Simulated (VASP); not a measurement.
All values below come from PBE GGA, VASP's PBE PAW potentials (set 64) (plane waves; VASP).

VASP input:

KPOINTS:
```
Automatic mesh
0
Gamma
4 4 4
0 0 0
```

File POSCAR:
```
CdF2
1
    0.0000000000     2.6950000000     2.6950000000
    2.6950000000     0.0000000000     2.6950000000
    2.6950000000     2.6950000000     0.0000000000
Cd F
1 2
Direct
  0.0000000000   0.0000000000   0.0000000000
  0.2500000000   0.2500000000   0.2500000000
  0.7500000000   0.7500000000   0.7500000000
```

**INCAR**
```
ALGO=Normal
EDIFF=1E-8
ENCUT=500
GGA=PE
ISMEAR=0
LASPH=.True.
LCHARG=.False.
LREAL=.False.
LWAVE=.True.
NELM=100
PREC=Normal
SIGMA=0.01
SYSTEM=CdF2
```

POTCAR, in this order: Cd_sv_GW F_GW_new (PBE.64 set). Program: vasp_std.

Task: What does the run give for the energy per atom (σ→0), pressure, band gap (on the k-mesh)?

Result: 
```json
{
 "energy per atom (σ→0)": "-3.654 eV/atom",
 "band gap (on the k-mesh)": "3.09 eV",
 "pressure": "-1.55 GPa"
}
```

OSZICAR:
```
...
DAV:  11    -0.109606894151E+02   -0.34840E-04   -0.73355E-04   540   0.837E-01    0.687E-02
DAV:  12    -0.109606919025E+02   -0.24874E-05   -0.73142E-05   531   0.145E-01    0.164E-02
DAV:  13    -0.109606976360E+02   -0.57335E-05   -0.85979E-06   463   0.783E-02    0.633E-03
DAV:  14    -0.109606967555E+02    0.88042E-06   -0.17325E-06   603   0.526E-02    0.942E-04
DAV:  15    -0.109606968314E+02   -0.75835E-07   -0.19312E-07   484   0.491E-03    0.639E-04
DAV:  16    -0.109606968180E+02    0.13402E-07   -0.55213E-09   273   0.335E-03    0.299E-04
DAV:  17    -0.109606968235E+02   -0.55434E-08   -0.39146E-09   218   0.864E-04
   1 F= -.10960697E+02 E0= -.10960697E+02  d E =-.222534E-27
```

The compound is CdF2 in the fluorite structure. The cell was not relaxed at this level. The pressure includes the Pulay stress of the finite 500 eV basis, which can be as large as the value itself, so its negative sign does not show that the cell would shrink at a converged cutoff. The k-mesh is coarse (spacing up to 0.50 per Å, 2π included), so the numbers may not be converged in it.
